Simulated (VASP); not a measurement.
AcAgGe, 3 atoms in the cell. Symmetry: Amm2, No. 38, orthorhombic system. Conventional cell: a = 4.368 Å, b = 4.487 Å, c = 7.772 Å, α = 90.00°, β = 90.00°, γ = 90.00°. Ac (site symmetry mm2) has 6 Ge at 3.38 to 3.40 Å and 6 Ag at 3.39 Å and 8 Ac at 4.37 to 4.49 Å within 4.5 Å. Ag (site symmetry mm2) has 3 Ge at 2.57 to 2.60 Å and 6 Ac at 3.39 Å within 3.4 Å. Within 3.5 Å of Ge (site symmetry mm2) lie 3 Ag at 2.57 to 2.60 Å and 6 Ac at 3.38 to 3.40 Å.  This cell differs from its parent crystal: atom 3 (Ge) moved 0.02 Å along y.

```yaml
Program: VASP 6.6.1
Task: single point
Functional: PBEsol
Potentials_or_basis: VASP PAW PBE potentials, release 64 (Ac, Ag, Ge_d)
Cutoff: 500 eV
k_mesh: 8 × 8 × 8
Occupations: gaussian, width 0.05 eV
Spin: no spin polarisation
Dipole_correction: no
Further_INCAR_settings: ALGO = Normal; EDIFF = 1e-06; NBANDS = 25
```

Potentials or basis: VASP PAW PBE potentials, release 64 (Ac, Ag, Ge_d).

Command:

```bash
$ cat potpaw_PBE.64/Ac/POTCAR potpaw_PBE.64/Ag/POTCAR potpaw_PBE.64/Ge_d/POTCAR > POTCAR
$ mpirun -np 1 vasp_std > vasp.out
```

Hardware: 1 thread of Intel Xeon 8259CL, with other jobs on the host.

Task: How long does it take, and how much memory?

Result: It took 5.2 min on 1 thread of Intel Xeon 8259CL (shared host), peak memory 0.38 GiB. Counts: scf iterations 13, k points 105.
